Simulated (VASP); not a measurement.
VASP runs on GeSb₂Te₄ (space group R-3m) share one base input (PBE GGA, plane waves, VASP's PBE PAW potentials (set 64)) and change the settings named in each case.

INCAR:
```
ALGO = Normal
EDIFF = 1E-6
ENCUT = 300
GGA = PE
ISIF = 2
ISMEAR = 0
LASPH = .TRUE.
LCHARG = .FALSE.
LMAXMIX = 4
LREAL = .FALSE.
LWAVE = .FALSE.
NELM = 100
PREC = Accurate
SIGMA = 0.05
SYSTEM = Ge(SbTe2)2
```

### POSCAR
```
Ge(SbTe2)2
1
    2.1670250000     1.2511330000    14.1085000000
   -2.1670250000     1.2511330000    14.1085000000
    0.0000000000    -2.5022650000    14.1085000000
Ge Sb Te
1 2 4
Direct
  0.0000000000   0.0000000000   0.0000000000
  0.4273000000   0.4273000000   0.4273000000
  0.5727000000   0.5727000000   0.5727000000
  0.1327000000   0.1327000000   0.1327000000
  0.8673000000   0.8673000000   0.8673000000
  0.2898000000   0.2898000000   0.2898000000
  0.7102000000   0.7102000000   0.7102000000
```

**KPOINTS**
```
Automatic mesh
0
Gamma
3 3 3
0 0 0
```

POTCAR, in this order: Ge_d Sb Te (PBE.64 set). Program: vasp_std.

```csv
change,E(σ→0) (eV/atom),pressure (GPa),largest force (eV/Å),−TS (eV)
base run,-3.7163,-1.22,0.434,0.0000
"GGA removed, POTCAR Ge_d Sb Te (LDA.64 set)",-4.3288,…,0.370,0.0000
"GGA_COMPAT = .FALSE., LNONCOLLINEAR = .TRUE., LSORBIT = .TRUE., MAGMOM = 0.0 0.0 0.0 0.0 0.0 0.0 0.0 0.0 0.0 0.0 0.0 0.0 0.0 0.0 0.0 0.0 0.0 0.0 0.0 0.0 0.0, program vasp_ncl",-3.7907,-1.12,0.411,-0.0005
KPOINTS 7×7×7 Γ-centred mesh,-3.7171,-1.22,0.697,0.0000
```

Q: Complete the blank.

A: 
- GGA removed, POTCAR Ge_d Sb Te (LDA.64 set), pressure (GPa): -4.47

Energies of different potentials or functionals have different zeros.  Unless said otherwise, spin-orbit coupling is left out, though it shifts the bands of the heavy elements here. At 300 eV the pressure can carry a Pulay error. The forces are not converged on the 3×3×3 mesh: going to 7×7×7 moves the largest one from 0.434 to 0.697 eV/Å, more than the change of functional or spin-orbit coupling does.

Left out are runs that ran out of time, are held back, or changed the cell or the kind of run, fixed moments of cells without a moment, rows past the twelfth, gaps on odd meshes, pressures of charged cells and columns that move by less than the noise.

The structure was generated: GeSb2Te4 was put into an ordered model structure, which need not be its known phase. The cell was not relaxed at this level, forces remain on its atoms, its lattice was scaled by up to 2.5 %.
